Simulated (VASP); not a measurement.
The cell holds one CaS (rock salt) (100) slab, with vacuum along c, ions free to move until forces fall under 0.03 eV/Å, no reconstruction beyond this cell, dipole correction on. Ionisation potential and electron affinity count from the cell's own band edges, surface states included.

```yaml
crystal:
  lattice:
    - [4.04210, 0.00000, 0.00000]
    - [0.00000, 4.04210, 0.00000]
    - [0.00000, 0.00000, 26.50234]
  atoms:
    - { symbol: Ca, position: [0.00000, 0.50000, 0.34089] }
    - { symbol: Ca, position: [0.50000, 0.00000, 0.44493] }
    - { symbol: Ca, position: [0.00000, 0.50000, 0.55507] }
    - { symbol: Ca, position: [0.50000, 0.00000, 0.65911] }
    - { symbol: S, position: [0.00000, 0.50000, 0.44643] }
    - { symbol: S, position: [0.50000, 0.00000, 0.33661] }
    - { symbol: S, position: [0.00000, 0.50000, 0.66339] }
    - { symbol: S, position: [0.50000, 0.00000, 0.55357] }
```

The numbers are results of PBE GGA, VASP's PBE PAW potentials (set 64) (plane waves; VASP), not measurements. Run with 400 eV cut-off, 5×5×1 Γ-centred mesh, Gaussian smearing of 0.050 eV, potentials Ca_sv S.

Slab and bulk use different k-meshes, so the surface energy is good to a few per cent at best.

Predict its surface energy, ionisation potential, electron affinity, band gap (on the k-mesh).

| Quantity | Value |
|---|---|
| surface energy | 0.43 J/m² |
| ionisation potential | 4.88 eV |
| electron affinity | 2.38 eV |
| band gap (on the k-mesh) | 2.50 eV |

The cell is a thin slab with vacuum, built from CaS (rock salt): (100) face.
